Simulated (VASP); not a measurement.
Method: r2SCAN meta-GGA, VASP's PBE PAW potentials (set 64) (plane waves; VASP 6.6.1).

A VASP calculation is set up with these files.

KPOINTS:
```
Automatic
0
G
 11 11 6
```

POSCAR:
```
Ho
1.0
  1.7900000000  -3.1003710000   0.0000000000
  1.7900000000   3.1003710000   0.0000000000
  0.0000000000   0.0000000000   5.6200000000
Ho
2
direct
  0.3333330000   0.6666670000   0.2500000000
  0.6666670000   0.3333330000   0.7500000000
```

INCAR:
```
SYSTEM = Ho
PREC = Accurate
ENCUT = 400
EDIFF = 1E-6
NELM = 100
ALGO = Normal
LREAL = .FALSE.
LASPH = .TRUE.
ISMEAR = 1
SIGMA = 0.1
METAGGA = R2SCAN
LMIXTAU = .TRUE.
LMAXMIX = 6
LWAVE = .FALSE.
LCHARG = .FALSE.
IBRION = 2
ISIF = 3
NSW = 60
EDIFFG = -0.01
```

POTCAR, in this order: Ho_3 (PBE.64 set). Program: vasp_std.

Output of the run:

File OUTCAR:
```
 ion  position               nearest neighbor table
   1  0.333  0.667  0.250-   2 3.49   2 3.49   2 3.49   2 3.49   2 3.49   2 3.49
   2  0.667  0.333  0.750-   1 3.49   1 3.49   1 3.49   1 3.49   1 3.49   1 3.49
  LATTYP: Found a hexagonal cell.
 ALAT       =     3.5800000472
 C/A-ratio  =     1.5698323816
 Subroutine PRICEL returns:
 Original cell was already a primitive cell.
 Subroutine GETGRP returns: Found 24 space group operations
The static configuration has the point symmetry D_3d.
 The point group associated with its full space group is D_6h.
The dynamic configuration has the point symmetry D_3d.
 Subroutine INISYM returns: Found 24 space group operations
 Subroutine IBZKPT returns following result:
 Found     64 irreducible k-points:

 Following reciprocal coordinates:
            Coordinates               Weight
  0.000000  0.000000  0.000000      1.000000
  0.090909  0.000000  0.000000      6.000000
  0.181818  0.000000  0.000000      6.000000
  0.272727  0.000000  0.000000      6.000000
  0.363636  0.000000  0.000000      6.000000
  0.454545  0.000000  0.000000      6.000000
  0.090909  0.090909  0.000000      6.000000
  0.181818  0.090909  0.000000     12.000000
  0.272727  0.090909  0.000000     12.000000
  0.363636  0.090909  0.000000     12.000000
  0.454545  0.090909  0.000000      6.000000
  0.181818  0.181818  0.000000      6.000000
  0.272727  0.181818  0.000000     12.000000
  0.363636  0.181818  0.000000     12.000000
  0.272727  0.272727  0.000000      6.000000
  0.363636  0.272727  0.000000      6.000000
  0.000000  0.000000  0.166667      2.000000
  0.090909  0.000000  0.166667     12.000000
  0.181818  0.000000  0.166667     12.000000
  0.272727  0.000000  0.166667     12.000000
  0.363636  0.000000  0.166667     12.000000
  0.454545  0.000000  0.166667     12.000000
...
```

File OSZICAR:
```
       N       E                     dE             d eps       ncg     rms          rms(c)
DAV:   1     0.134039667321E+02    0.13404E+02   -0.77656E+03  1792   0.112E+03
DAV:   2    -0.634170752594E+02   -0.76821E+02   -0.75571E+02  2373   0.502E+02
DAV:   3    -0.677064068124E+02   -0.42893E+01   -0.40109E+01  2734   0.839E+01
DAV:   4    -0.679286429941E+02   -0.22224E+00   -0.18754E+00  2857   0.123E+01
DAV:   5    -0.679343255533E+02   -0.56826E-02   -0.56839E-02  2728   0.203E+00    0.299E+01
DAV:   6    -0.660388319823E+02    0.18955E+01   -0.48758E-01  2713   0.103E+01    0.157E+01
DAV:   7    -0.645833107236E+02    0.14555E+01   -0.51464E-01  2877   0.975E+00    0.764E-01
DAV:   8    -0.659806264102E+02   -0.13973E+01   -0.46817E-01  2944   0.739E+00    0.300E+00
DAV:   9    -0.657976383236E+02    0.18299E+00   -0.54743E-02  2204   0.312E+00    0.107E+00
DAV:  10    -0.657648300736E+02    0.32808E-01   -0.22720E-03  2673   0.683E-01    0.105E+00
DAV:  11    -0.657435621606E+02    0.21268E-01   -0.10719E-02  2014   0.134E+00    0.690E-01
DAV:  12    -0.657469907527E+02   -0.34286E-02   -0.68190E-02  1994   0.286E+00    0.123E-01
DAV:  13    -0.657476388083E+02   -0.64806E-03   -0.25953E-03  2767   0.677E-01    0.180E-01
DAV:  14    -0.657476515269E+02   -0.12719E-04   -0.10797E-04  2464   0.131E-01    0.153E-01
DAV:  15    -0.657471735441E+02    0.47798E-03   -0.53411E-04  2040   0.261E-01    0.362E-01
DAV:  16    -0.657472849124E+02   -0.11137E-03   -0.43800E-04  2681   0.224E-01    0.225E-01
DAV:  17    -0.657472972540E+02   -0.12342E-04   -0.17618E-05  2415   0.478E-02    0.210E-01
DAV:  18    -0.657472725568E+02    0.24697E-04   -0.14515E-05  2059   0.385E-02    0.196E-01
DAV:  19    -0.657472534901E+02    0.19067E-04   -0.22474E-05  2716   0.525E-02    0.403E-02
DAV:  20    -0.657472115568E+02    0.41933E-04   -0.65063E-06  2242   0.281E-02    0.871E-03
DAV:  21    -0.657472299227E+02   -0.18366E-04   -0.24560E-06  1581   0.211E-02    0.191E-02
DAV:  22    -0.657472068531E+02    0.23070E-04   -0.50688E-06  2247   0.218E-02    0.779E-03
DAV:  23    -0.657472213410E+02   -0.14488E-04   -0.13176E-06  1241   0.140E-02    0.455E-03
DAV:  24    -0.657472208472E+02    0.49379E-06   -0.24114E-07  1027   0.118E-02
   1 F= -.65747221E+02 E0= -.65748094E+02  d E =-.657472E+02
       N       E                     dE             d eps       ncg     rms          rms(c)
DAV:   1    -0.657585981843E+02   -0.11377E-01   -0.38742E-01  2296   0.573E+00    0.766E-01
DAV:   2    -0.657524661610E+02    0.61320E-02   -0.21008E-02  2654   0.191E+00    0.298E-01
DAV:   3    -0.657506981512E+02    0.17680E-02   -0.27041E-03  2711   0.698E-01    0.146E-01
DAV:   4    -0.657501653055E+02    0.53285E-03   -0.17813E-03  2793   0.471E-01    0.838E-02
DAV:   5    -0.657501800719E+02   -0.14766E-04   -0.27420E-04  2455   0.166E-01    0.415E-02
DAV:   6    -0.657501857775E+02   -0.57056E-05   -0.11408E-04  2527   0.116E-01    0.113E-02
DAV:   7    -0.657501797708E+02    0.60067E-05   -0.48025E-05  2257   0.777E-02    0.546E-03
DAV:   8    -0.657501838684E+02   -0.40976E-05   -0.96806E-07  1237   0.129E-02    0.295E-03
DAV:   9    -0.657501823643E+02    0.15041E-05   -0.29862E-07  1032   0.116E-02    0.120E-03
DAV:  10    -0.657501834333E+02   -0.10690E-05   -0.11535E-07   972   0.706E-03    0.278E-04
DAV:  11    -0.657501836831E+02   -0.24984E-06   -0.78681E-08   967   0.586E-03
   2 F= -.65750184E+02 E0= -.65750751E+02  d E =-.296284E-02
       N       E                     dE             d eps       ncg     rms          rms(c)
DAV:   1    -0.657507361721E+02   -0.55274E-03   -0.20247E-02  2325   0.131E+00    0.174E-01
DAV:   2    -0.657504312346E+02    0.30494E-03   -0.10454E-03  2646   0.414E-01    0.680E-02
DAV:   3    -0.657503357714E+02    0.95463E-04   -0.14042E-04  2716   0.158E-01    0.335E-02
DAV:   4    -0.657503052944E+02    0.30477E-04   -0.90999E-05  2790   0.107E-01    0.190E-02
DAV:   5    -0.657502997216E+02    0.55728E-05   -0.16168E-05  2423   0.406E-02    0.912E-03
DAV:   6    -0.657503037631E+02   -0.40415E-05   -0.72647E-06  2456   0.293E-02    0.292E-03
DAV:   7    -0.657503000948E+02    0.36683E-05   -0.25847E-06  1730   0.181E-02    0.124E-03
DAV:   8    -0.657503011609E+02   -0.10661E-05   -0.68659E-08   907   0.370E-03    0.691E-04
DAV:   9    -0.657503008955E+02    0.26534E-06   -0.20754E-08   907   0.364E-03
   3 F= -.65750301E+02 E0= -.65750815E+02  d E =-.308005E-02
       N       E                     dE             d eps       ncg     rms          rms(c)
DAV:   1    -0.657528135902E+02   -0.25124E-02   -0.82565E-02  2234   0.276E+00    0.339E-01
DAV:   2    -0.657514604303E+02    0.13532E-02   -0.62101E-03  2578   0.110E+00    0.164E-01
DAV:   3    -0.657509132027E+02    0.54723E-03   -0.73215E-04  2649   0.370E-01    0.819E-02
DAV:   4    -0.657507790520E+02    0.13415E-03   -0.43874E-04  2633   0.252E-01    0.437E-02
DAV:   5    -0.657508015732E+02   -0.22521E-04   -0.39664E-05  2343   0.702E-02    0.226E-02
DAV:   6    -0.657507879686E+02    0.13605E-04   -0.14801E-05  2636   0.433E-02    0.188E-03
DAV:   7    -0.657508027380E+02   -0.14769E-04   -0.69847E-06  2389   0.297E-02    0.234E-03
DAV:   8    -0.657508001746E+02    0.25634E-05   -0.13923E-07   932   0.512E-03    0.167E-03
DAV:   9    -0.657508020632E+02   -0.18886E-05   -0.67278E-08   892   0.598E-03    0.103E-03
DAV:  10    -0.657508009666E+02    0.10966E-05   -0.35965E-08   887   0.428E-03    0.130E-04
DAV:  11    -0.657508002254E+02    0.74118E-06   -0.30619E-08   862   0.324E-03
   4 F= -.65750800E+02 E0= -.65751323E+02  d E =-.499330E-03
       N       E                     dE             d eps       ncg     rms          rms(c)
DAV:   1    -0.657508493788E+02   -0.48412E-04   -0.16876E-03  2226   0.394E-01    0.488E-02
DAV:   2    -0.657508188414E+02    0.30537E-04   -0.12970E-04  2637   0.161E-01    0.233E-02
DAV:   3    -0.657508082756E+02    0.10566E-04   -0.14676E-05  2597   0.530E-02    0.115E-02
DAV:   4    -0.657508049875E+02    0.32881E-05   -0.91067E-06  2536   0.365E-02    0.618E-03
DAV:   5    -0.657508078396E+02   -0.28521E-05   -0.68280E-07   877   0.107E-02    0.284E-03
DAV:   6    -0.657508051575E+02    0.26821E-05   -0.26576E-07   877   0.122E-02    0.146E-03
DAV:   7    -0.657508075302E+02   -0.23727E-05   -0.79501E-08   862   0.676E-03    0.285E-04
DAV:   8    -0.657508070946E+02    0.43562E-06   -0.34383E-08   862   0.442E-03
   5 F= -.65750807E+02 E0= -.65751337E+02  d E =-.506199E-03
```

**OUTCAR**
```
------------------------ aborting loop because EDIFF is reached ----------------------------------------
  FORCE on cell =-STRESS in cart. coord.  units (eV):
  Direction    XX          YY          ZZ          XY          YZ          ZX
  --------------------------------------------------------------------------------------
  Total        0.0031127      0.0031127      0.0004814      0.0000000     -0.0000000      0.0000000
  in kB        0.0795562      0.0795562      0.0123044      0.0000000     -0.0000000      0.0000000
  external PRESSURE =       0.0571389 kB  Pullay stress =       0.0000000 kB
  volume of cell :       62.69
      direct lattice vectors                 reciprocal lattice vectors
     1.804961974 -3.126285900  0.000000000     0.277014146 -0.159934189  0.000000000
     1.804961974  3.126285900  0.000000000     0.277014146  0.159934189 -0.000000000
    -0.000000000  0.000000000  5.554439171    -0.000000000 -0.000000000  0.180036178
 POSITION                                       TOTAL-FORCE (eV/Angst)
 -----------------------------------------------------------------------------------
      1.80496      1.04210      1.38861         0.000000     -0.000000      0.000000
      1.80496     -1.04210      4.16583        -0.000000      0.000000      0.000000
 -----------------------------------------------------------------------------------
    total drift:                               -0.000003      0.000093     -0.000011
  FREE ENERGIE OF THE ION-ELECTRON SYSTEM (eV)
  ---------------------------------------------------
  free  energy   TOTEN  =       -65.7508070946 eV

  energy  without entropy=      -65.7523979434  energy(sigma->0) =      -65.75133738

 reached required accuracy - stopping structural energy minimisation
```
(Selected blocks of OUTCAR.)

File CONTCAR:
```
Ho
   1.00000000000000
     1.8049619738907516   -3.1262859003224848    0.0000000000000000
     1.8049619738907516    3.1262859003224848    0.0000000000000000
    -0.0000000000000000    0.0000000000000000    5.5544391711649208
  Ho
     2
Direct
     0.3333330000000032    0.6666669999999968    0.2500000000000000
     0.6666669999999968    0.3333330000000032    0.7500000000000000
```

### OUTCAR
```
 val. band max:        2.9032242992   @ k =   0.4545   0.0909   0.3333

 cond. band min:       2.9209260864   @ k =   0.2727   0.0909   0.0000


 Fermi energy:         2.9119051408

 k-point     1 :       0.0000    0.0000    0.0000
  band No.  band energies     occupation
      1     -22.3610      2.00000
      2     -21.8104      2.00000
      3     -21.8104      2.00000
      4     -21.6995      2.00000
      5     -21.6995      2.00000
      6     -21.6505      2.00000
      7      -2.6033      2.00000
      8       0.7269      2.00000
      9       3.9954     -0.00000
     10       4.9953      0.00000
     11       4.9954      0.00000
     12       5.5897      0.00000
     13       5.8038      0.00000

 k-point     2 :       0.0909    0.0000    0.0000
  band No.  band energies     occupation
      1     -22.3440      2.00000
      2     -21.8424      2.00000
      3     -21.8218      2.00000
      4     -21.7336      2.00000
      5     -21.7031      2.00000
      6     -21.6592      2.00000
      7      -2.4044      2.00000
      8       0.9128      2.00000
      9       3.7936     -0.00000
     10       4.5254     -0.00000
     11       5.1842      0.00000
     12       5.5618      0.00000
     13       5.9244      0.00000

 k-point     3 :       0.1818    0.0000    0.0000
  band No.  band energies     occupation
      1     -22.2957      2.00000
      2     -21.9287      2.00000
      3     -21.8512      2.00000
      4     -21.8223      2.00000
      5     -21.7138      2.00000
      6     -21.6851      2.00000
      7      -1.8385      2.00000
      8       1.3962      2.00000
      9       3.3007     -0.00000
     10       3.7948     -0.00000
     11       5.0659      0.00000
     12       5.4990      0.00000
     13       5.5947      0.00000

 k-point     4 :       0.2727    0.0000    0.0000
  band No.  band energies     occupation
      1     -22.2241      2.00000
      2     -22.0428      2.00000
      3     -21.9325      2.00000
...
```

The 4f electrons are frozen in the core of the lanthanide potential, so 4f levels and their magnetism are missing. Ho is a metal: the "val. band max" and "cond. band min" lines only give the mesh levels next to the Fermi energy, not a gap.

The crystal is elemental Ho in the hcp structure, run without spin polarisation. This run relaxes it. Symmetry was kept, so distortions that lower it aren't found.
